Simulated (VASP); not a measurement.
## MgH12Cl2O6 (Bischofite) with PBEsol: from relaxation to properties

Aim: relax MgH12Cl2O6 (Bischofite), then compute properties on the relaxed cell. The steps: relaxing cell and atoms (PBEsol), second relaxation, density, ELF and potential (PBEsol), bands along the symmetry lines (PBEsol), total and projected DOS (PBEsol), independent-particle dielectric function (PBEsol), dielectric tensor and Born charges (PBEsol) and band structure (PBEsol) with a changed input. The start is a cell from a database of measured crystal structures.

Main program and level: VASP 6.6.1; PBEsol; plane waves and PAW (Mg, H, Cl, O).

**1. Set-up**

Before any relaxation, the start is as follows. Symmetry: C2/m, No. 12, monoclinic system. Conventional cell: a = 9.861 Å, b = 7.107 Å, c = 6.074 Å, α = 90.00°, β = 93.76°, γ = 90.00°. Mg has 6 O at 2.06 Å nearest. Nearest to H lie 1 O at 0.95 Å. Nearest to H lie 1 O at 0.93 Å. H has 1 O at 0.96 Å nearest. H has 1 O at 0.94 Å nearest. Cl has 3 H at 2.21 to 2.24 Å nearest. Farther neighbours and most contacts between anions are not listed.

**2. Relaxing cell and atoms (PBEsol)**

Properties are meant for the cell that this level of theory prefers, so cell and atoms are relaxed first (ISIF = 3) until forces and stress are small; EDIFFG sets the threshold. PBEsol restores the gradient expansion of exchange and is tuned for the cells of solids.

Contents of INCAR:

```
SYSTEM = MgH12Cl2O6
PREC = Accurate
ENCUT = 520
EDIFF = 1E-06
NELM = 100
ISMEAR = 0
SIGMA = 0.05
LREAL = Auto
ALGO = Fast
GGA = PS
NBANDS = 53
LORBIT = 11
LWAVE = .FALSE.
LCHARG = .FALSE.
KPAR = 8
IBRION = 2
NSW = 60
ISIF = 3
EDIFFG = -0.01
```

Contents of POSCAR:

```
MgH12Cl2O6
1.0
    4.9303500000     -3.5535500000      0.0000000000
    4.9303500000      3.5535500000      0.0000000000
   -0.3980852149      0.0000000000      6.0606402180
Mg H Cl O
1 12 2 6
Direct
    0.0000000000      0.0000000000      0.0000000000
    0.2372000000      0.2372000000      0.2583000000
    0.7628000000      0.7628000000      0.7417000000
    0.2693000000      0.2693000000      0.0083000000
    0.7307000000      0.7307000000      0.9917000000
    0.7212000000      0.3206000000      0.2784000000
    0.6794000000      0.2788000000      0.7216000000
    0.2788000000      0.6794000000      0.7216000000
    0.3206000000      0.7212000000      0.2784000000
    0.6855000000      0.0823000000      0.3151000000
    0.9177000000      0.3145000000      0.6849000000
    0.3145000000      0.9177000000      0.6849000000
    0.0823000000      0.6855000000      0.3151000000
    0.3176000000      0.3176000000      0.6122000000
    0.6824000000      0.6824000000      0.3878000000
    0.2019000000      0.2019000000      0.1095000000
    0.7981000000      0.7981000000      0.8905000000
    0.7504000000      0.1638000000      0.2233000000
    0.8362000000      0.2496000000      0.7767000000
    0.2496000000      0.8362000000      0.7767000000
    0.1638000000      0.7504000000      0.2233000000
```

Contents of KPOINTS:

```
Automatic mesh
0
Gamma
5 5 5
0 0 0
```

The projector-augmented-wave data sets are Mg, H, Cl and O (PBE family, release 64).

Command:

```console
> mpirun -np 8 vasp_std
```

The program printed:

```text
[banner, memory and clock lines left out]
running    8 mpi-ranks, on    1 nodes
[...]
|                                                                             |
|           W    W    AA    RRRRR   N    N  II  N    N   GGGG   !!!           |
|           W    W   A  A   R    R  NN   N  II  NN   N  G    G  !!!           |
|           W    W  A    A  R    R  N N  N  II  N N  N  G       !!!           |
|           W WW W  AAAAAA  RRRRR   N  N N  II  N  N N  G  GGG   !            |
|           WW  WW  A    A  R   R   N   NN  II  N   NN  G    G                |
|           W    W  A    A  R    R  N    N  II  N    N   GGGG   !!!           |
|                                                                             |
|     For optimal performance we recommend to set                             |
|       NCORE = 2 up to number-of-cores-per-socket                            |
|     NCORE specifies how many cores store one orbital (NPAR=cpu/NCORE).      |
|     This setting can greatly improve the performance of VASP for DFT.       |
|     The default, NCORE=1 might be grossly inefficient on modern             |
|     multi-core architectures or massively parallel machines. Do your        |
|     Unfortunately you need to use the default for GW and RPA                |
|     calculations (for HF NCORE is supported but not extensively tested      |
|     yet).                                                                   |
|                                                                             |

|                                                                             |
|               ----> ADVICE to this user running VASP <----                  |
|                                                                             |
|     You enforced a specific xc type in the INCAR file but a different       |
|     [... a line on the potential file left out ...]
|     I HOPE YOU KNOW WHAT YOU ARE DOING!                                     |
|                                                                             |

 LDA part: xc-table for (Slater+PW92), standard interpolation
 POSCAR, INCAR and KPOINTS ok, starting setup
[...]
entering main loop
       N       E                     dE             d eps       ncg     rms          rms(c)
DAV:   1     0.338433121516E+03    0.33843E+03   -0.30594E+04  4230   0.107E+03
DAV:   2    -0.806422699255E+02   -0.41908E+03   -0.40374E+03  5270   0.249E+02
DAV:   3    -0.110405030530E+03   -0.29763E+02   -0.29593E+02  5156   0.677E+01
DAV:   4    -0.110712262558E+03   -0.30723E+00   -0.30689E+00  5108   0.781E+00
[...]
RMM:  14    -0.101316083327E+03   -0.84768E-07   -0.56026E-05  4134   0.283E-02    0.956E-03
RMM:  15    -0.101316081285E+03    0.20421E-05   -0.56277E-06  3872   0.905E-03    0.148E-03
RMM:  16    -0.101316081575E+03   -0.29045E-06   -0.12203E-06  2967   0.442E-03
   1 F= -.10131608E+03 E0= -.10131608E+03  d E =-.101316E+03
[... from here on, the cycles between the ionic steps are left out ...]
   2 F= -.97297388E+02 E0= -.97297388E+02  d E =0.401869E+01
   6 F= -.10168274E+03 E0= -.10168274E+03  d E =0.733868E-01
  11 F= -.10180074E+03 E0= -.10180074E+03  d E =-.778749E-02
  16 F= -.10182963E+03 E0= -.10182963E+03  d E =-.842820E-02
  21 F= -.10183308E+03 E0= -.10183308E+03  d E =-.275226E-02
  26 F= -.10183808E+03 E0= -.10183808E+03  d E =-.499571E-02
  31 F= -.10184042E+03 E0= -.10184042E+03  d E =-.166364E-03
  36 F= -.10184104E+03 E0= -.10184104E+03  d E =-.614147E-03
  41 F= -.10184159E+03 E0= -.10184159E+03  d E =-.554774E-03
  46 F= -.10184217E+03 E0= -.10184217E+03  d E =-.724051E-04
  51 F= -.10184271E+03 E0= -.10184271E+03  d E =-.436182E-03
  56 F= -.10184317E+03 E0= -.10184317E+03  d E =-.174298E-03
  59 F= -.10184336E+03 E0= -.10184336E+03  d E =-.357292E-03
  60 F= -.10184340E+03 E0= -.10184340E+03  d E =-.442803E-04
[...]
trial-energy change:   -0.000044  1 .order   -0.000044   -0.000046   -0.000042
 step:   0.1432(harm=  0.4496)  dis= 0.00102  next Energy=  -101.843646 (dE=-0.288E-03)
```

Wall time 18 min (8 MPI ranks of Intel Xeon 6975P-C (Granite Rapids), shared host); peak memory 4.7 GiB.

Lines that name or quote the potential files are left out of all logs, and their timing lines are given in words.

Parts of OUTCAR (step 2):

```text
 k-point     1 :       0.0000    0.0000    0.0000
  band No.  band energies     occupation
    ...
     28      -2.1611      2.00000
     29      -2.1317      2.00000
     30      -1.9671      2.00000
     31      -1.7929      2.00000
     32      -1.7692      2.00000
     33       3.3011      0.00000
     34       5.7447      0.00000
     35       6.1084      0.00000
     36       6.7337      0.00000
     37       7.0217      0.00000
    ...

  Total        0.1014754     -0.0382758      0.1477260      0.0000000      0.0000000     -0.0643879
  in kB        0.8059844     -0.3040119      1.1733370      0.0000000      0.0000000     -0.5114114
  external PRESSURE =       0.5584365 kB  Pullay stress =       0.0000000 kB

 POSITION                                       TOTAL-FORCE (eV/Angst)
 -----------------------------------------------------------------------------------
      0.00000     -0.00000      0.00000         0.000000      0.000000      0.000000
      2.27043      0.00000      1.60187         0.005802      0.000000      0.019219
      7.00684      0.00000      4.39837        -0.005802      0.000000     -0.019219
      2.69425      0.00000      0.05903         0.048305      0.000000     -0.028262
      6.58301      0.00000      5.94120        -0.048305      0.000000      0.028262
      4.96523     -1.34498      1.73048         0.019787      0.007614      0.000597
      4.31204     -1.34498      4.26976        -0.019787      0.007614     -0.000597
      4.31204      1.34498      4.26976        -0.019787     -0.007614     -0.000597
      4.96523      1.34498      1.73048         0.019787     -0.007614      0.000597
      3.54598     -2.07940      1.93174        -0.014944     -0.007593     -0.000680
      5.73129     -2.07940      4.06850         0.014944     -0.007593      0.000680
      5.73129      2.07940      4.06850         0.014944      0.007593      0.000680
      3.54598      2.07940      1.93174        -0.014944      0.007593     -0.000680
      2.80143      0.00000      3.66157        -0.004135      0.000000     -0.005491
[...]
-----------------------------------------------------------------------------------
    total drift:                                0.000000      0.000000      0.000000

  FREE ENERGIE OF THE ION-ELECTRON SYSTEM (eV)
  ---------------------------------------------------
  free  energy   TOTEN  =      -101.8434020096 eV

  energy  without entropy=     -101.8434020096  energy(sigma->0) =     -101.84340201

[... 19 further parts left out ...]
[key lines of the parts left out:]
E-fermi :  -1.5202
```

CONTCAR:

```
MgH12Cl2O6
   1.00000000000000
     4.8387329084501012   -3.4651265611384661   -0.0079063387248136
     4.8387329084501012    3.4651265611384661   -0.0079063387248136
    -0.4001973362108999    0.0000000000000000    6.0160454093486528
  Mg              H               Cl              O
     1    12     2     6
Direct
     0.0000000000000000    0.0000000000000000    0.0000000000000000
     0.2456479054148879    0.2456479054148879    0.2669114734354081
     0.7543520945851125    0.7543520945851125    0.7330885265645914
     0.2788410370533665    0.2788410370533665    0.0105455451064354
     0.7211589629466334    0.7211589629466334    0.9894544548935641
     0.7190970385177968    0.3309504890232706    0.2890234667709047
     0.6690495109767300    0.2809029614822026    0.7109765332290952
     0.2809029614822026    0.6690495109767300    0.7109765332290952
     0.3309504890232706    0.7190970385177968    0.2890234667709047
     0.6797833963813180    0.0796887534156499    0.3220955010114442
     0.9203112465843428    0.3202166036186820    0.6779044989885558
     0.3202166036186820    0.9203112465843428    0.6779044989885558
     0.0796887534156500    0.6797833963813180    0.3220955010114442
     0.3146827726026200    0.3146827726026200    0.6094614708956697
     0.6853172273973804    0.6853172273973804    0.3905385291043301
     0.2041344976616278    0.2041344976616278    0.1121424878571743
     0.7958655023383722    0.7958655023383722    0.8878575121428255
     0.7424264265511381    0.1689047182593989    0.2229011854918960
     0.8310952817406007    0.2575735734488624    0.7770988145081038
     0.2575735734488624    0.8310952817406007    0.7770988145081038
     0.1689047182593989    0.7424264265511381    0.2229011854918960
```

The relaxation used up its NSW steps before forces and stress met EDIFFG.

[end of part 1 of 7]

[Lines on the potential files, build, host, timing and source positions are cut from VASP's logs without a mark.]

[Logs are printed without paths, hosts, clocks, repeated set-up lines and the standing remarks that a program may print on its own settings, such as how far it seeks lower states.]

[Hosts, paths, dates, database ids (printed as entryN), source tags and the programs' standing remarks are cut or masked in the printed files.]

[A measured line is paired with the nearest computed mode of its activity, which favours agreement.]

[In band tables of VASP the shares of atoms and orbitals are scaled to a sum of 1 inside the atoms' spheres.]
